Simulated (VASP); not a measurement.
Level of theory: r2SCAN meta-GGA, VASP's PBE PAW potentials (set 64) (plane waves; VASP).

The input files of a VASP run:

KPOINTS_OPT:
```
k-points along high-symmetry lines
6
Line-mode
Reciprocal
  0.000000   0.000000   0.000000 ! GAMMA
  0.000000   0.500000   0.000000 ! X

  0.000000   0.500000   0.000000 ! X
  0.500000   0.500000   0.000000 ! M

  0.500000   0.500000   0.000000 ! M
  0.000000   0.000000   0.000000 ! GAMMA

  0.000000   0.000000   0.000000 ! GAMMA
  0.000000   0.000000   0.500000 ! Z

  0.000000   0.000000   0.500000 ! Z
  0.000000   0.500000   0.500000 ! R

  0.000000   0.500000   0.500000 ! R
  0.500000   0.500000   0.500000 ! A

  0.500000   0.500000   0.500000 ! A
  0.000000   0.000000   0.500000 ! Z

  0.000000   0.500000   0.000000 ! X
  0.000000   0.500000   0.500000 ! R

  0.500000   0.500000   0.000000 ! M
  0.500000   0.500000   0.500000 ! A
```

POSCAR:
```
CaCl2
1
    6.4005977461     0.0000000000     0.0000000000
    0.0000000000     6.4005977461     0.0000000000
    0.0000000000     0.0000000000     4.1800557819
Ca Cl
2 4
Direct
  0.5000000000   0.5000000000   0.5000000000
  0.0000000000   0.0000000000   0.0000000000
  0.6969134848   0.6969134848   0.0000000000
  0.3030865152   0.3030865152   0.0000000000
  0.8030865152   0.1969134848   0.5000000000
  0.1969134848   0.8030865152   0.5000000000
```

**INCAR**
```
ALGO=Normal
EDIFF=1E-7
ENCUT=400
ISIF=2
ISMEAR=-5
LASPH=.True.
LCHARG=.False.
LEFG=.True.
LMIXTAU=.True.
LORBIT=11
LREAL=.False.
LWAVE=.False.
METAGGA=R2SCAN
NEDOS=601
NELM=100
PREC=Accurate
SYSTEM=CaCl2
```

### KPOINTS
```
Automatic mesh
0
Gamma
4 4 6
0 0 0
```

POTCAR, in this order: Ca_sv Cl (PBE.64 set). Program: vasp_std.

Output of the run:

OUTCAR:
```
 ion  position               nearest neighbor table
   1  0.500  0.500  0.500-   5 2.74   6 2.74   3 2.75   4 2.75   3 2.75   4 2.75
   2  0.000  0.000  0.000-   3 2.74   4 2.74   5 2.75   6 2.75   5 2.75   6 2.75
   3  0.697  0.697  0.000-   2 2.74   1 2.75   1 2.75
   4  0.303  0.303  0.000-   2 2.74   1 2.75   1 2.75
   5  0.803  0.197  0.500-   1 2.74   2 2.75   2 2.75
   6  0.197  0.803  0.500-   1 2.74   2 2.75   2 2.75
  LATTYP: Found a simple tetragonal cell.
 ALAT       =     6.4005977461
 C/A-ratio  =     0.6530727203
 Subroutine PRICEL returns:
 Original cell was already a primitive cell.
 Subroutine GETGRP returns: Found 16 space group operations
The static configuration has the point symmetry D_2h.
 The point group associated with its full space group is D_4h.
The dynamic configuration has the point symmetry D_2h.
 Subroutine INISYM returns: Found 16 space group operations
 Subroutine IBZKPT returns following result:
 Found     24 irreducible k-points:

 Following reciprocal coordinates:
            Coordinates               Weight
  0.000000  0.000000  0.000000      1.000000
  0.250000  0.000000  0.000000      4.000000
  0.500000  0.000000  0.000000      2.000000
...
```

### OSZICAR
```
       N       E                     dE             d eps       ncg     rms          rms(c)
DAV:   1     0.372418072736E+03    0.37242E+03   -0.20025E+04  1352   0.130E+03
DAV:   2    -0.312518575960E+02   -0.40367E+03   -0.39539E+03  1820   0.352E+02
DAV:   3    -0.638385232555E+02   -0.32587E+02   -0.32491E+02  1920   0.966E+01
DAV:   4    -0.653737524503E+02   -0.15352E+01   -0.15330E+01  2160   0.194E+01
DAV:   5    -0.654434151974E+02   -0.69663E-01   -0.69643E-01  2040   0.289E+00    0.632E+00
DAV:   6    -0.588140748398E+02    0.66293E+01   -0.44104E+00  1968   0.154E+01    0.628E+00
DAV:   7    -0.530470743146E+02    0.57670E+01   -0.14668E+00  1508   0.776E+00    0.252E+00
DAV:   8    -0.531322850887E+02   -0.85211E-01   -0.84583E-01  1544   0.461E+00    0.641E-01
DAV:   9    -0.539690590096E+02   -0.83677E+00   -0.63128E-01  1376   0.629E+00    0.121E+00
DAV:  10    -0.537794327284E+02    0.18963E+00   -0.56856E-02  1808   0.219E+00    0.133E+00
DAV:  11    -0.543426116756E+02   -0.56318E+00   -0.21286E-01  1392   0.428E+00    0.104E+00
DAV:  12    -0.545022844253E+02   -0.15967E+00   -0.72857E-02  1432   0.218E+00    0.389E-01
DAV:  13    -0.545249873021E+02   -0.22703E-01   -0.43034E-02  1424   0.167E+00    0.215E-01
DAV:  14    -0.545357188970E+02   -0.10732E-01   -0.35073E-03  1892   0.510E-01    0.166E-01
DAV:  15    -0.545211552855E+02    0.14564E-01   -0.37243E-03  1480   0.459E-01    0.120E-01
DAV:  16    -0.545377064137E+02   -0.16551E-01   -0.42357E-03  1416   0.547E-01    0.649E-02
DAV:  17    -0.545381123368E+02   -0.40592E-03   -0.16153E-04  1768   0.104E-01    0.608E-02
DAV:  18    -0.545381304928E+02   -0.18156E-04   -0.11901E-05  2180   0.246E-02    0.518E-02
DAV:  19    -0.545383235866E+02   -0.19309E-03   -0.33404E-05  1536   0.407E-02    0.381E-02
DAV:  20    -0.545385342823E+02   -0.21070E-03   -0.54217E-05  1476   0.637E-02    0.210E-02
DAV:  21    -0.545385944251E+02   -0.60143E-04   -0.40121E-05  1476   0.567E-02    0.504E-03
DAV:  22    -0.545385943205E+02    0.10467E-06   -0.54837E-06  1516   0.235E-02    0.382E-03
DAV:  23    -0.545386005483E+02   -0.62279E-05   -0.39594E-06  1476   0.185E-02    0.149E-03
DAV:  24    -0.545386007810E+02   -0.23263E-06   -0.27099E-07  1184   0.441E-03    0.134E-03
DAV:  25    -0.545386007295E+02    0.51502E-07   -0.27873E-07  1168   0.489E-03
   1 F= -.54538601E+02 E0= -.54538601E+02  d E =0.000000E+00
       N       E                     dE             ncg
       N       E                     dE             ncg
       N       E                     dE             ncg
```

File OUTCAR:
```
------------------------ aborting loop because EDIFF is reached ----------------------------------------
  FORCE on cell =-STRESS in cart. coord.  units (eV):
  Direction    XX          YY          ZZ          XY          YZ          ZX
  --------------------------------------------------------------------------------------
  Total        0.0243490      0.0243490     -0.0788657     -0.0000000      0.0000000      0.0000000
  in kB        0.2278079      0.2278079     -0.7378626     -0.0000000      0.0000000      0.0000000
  external PRESSURE =      -0.0940823 kB  Pullay stress =       0.0000000 kB
  volume of cell :      171.25
      direct lattice vectors                 reciprocal lattice vectors
     6.400597746  0.000000000  0.000000000     0.156235408  0.000000000  0.000000000
     0.000000000  6.400597746  0.000000000     0.000000000  0.156235408  0.000000000
     0.000000000  0.000000000  4.180055782     0.000000000  0.000000000  0.239231257
 POSITION                                       TOTAL-FORCE (eV/Angst)
 -----------------------------------------------------------------------------------
      3.20030      3.20030      2.09003         0.000000      0.000000     -0.000000
      0.00000      0.00000      0.00000         0.000000      0.000000     -0.000000
      4.46066      4.46066      0.00000         0.001596      0.001596     -0.000000
      1.93993      1.93993      0.00000        -0.001596     -0.001596      0.000000
      5.14023      1.26036      2.09003        -0.001596      0.001596     -0.000000
      1.26036      5.14023      2.09003         0.001596     -0.001596     -0.000000
 -----------------------------------------------------------------------------------
    total drift:                                0.000000      0.000000     -0.000000
  FREE ENERGIE OF THE ION-ELECTRON SYSTEM (eV)
  ---------------------------------------------------
  free  energy   TOTEN  =       -54.5386007295 eV

  energy  without entropy=      -54.5386007295  energy(sigma->0) =      -54.53860073

 total charge

# of ion       s       p       d       tot
------------------------------------------
    1        2.021   5.857   0.187   8.065
    2        2.021   5.857   0.187   8.065
    3        1.597   3.618   0.000   5.215
    4        1.597   3.618   0.000   5.215
    5        1.597   3.618   0.000   5.215
    6        1.597   3.618   0.000   5.215
--------------------------------------------------
tot         10.430  26.185   0.374  36.989

 Electric field gradients after diagonalization (V/A^2)
 (convention: |V_zz| > |V_xx| > |V_yy|)
----------------------------------------------------------------------
 ion       V_xx      V_yy      V_zz     asymmetry (V_yy - V_xx)/ V_zz
----------------------------------------------------------------------
   1       7.734     0.012    -7.746       0.997
   2       7.734     0.012    -7.746       0.997
   3      30.751    13.339   -44.090       0.395
   4      30.751    13.339   -44.090       0.395
   5      30.751    13.339   -44.090       0.395
   6      30.751    13.339   -44.090       0.395
```
(Selected blocks of OUTCAR.)

The structure comes from a computed database's CaCl2 entry (P4_2/mnm); how it stands against other phases isn't given here. It was relaxed first.
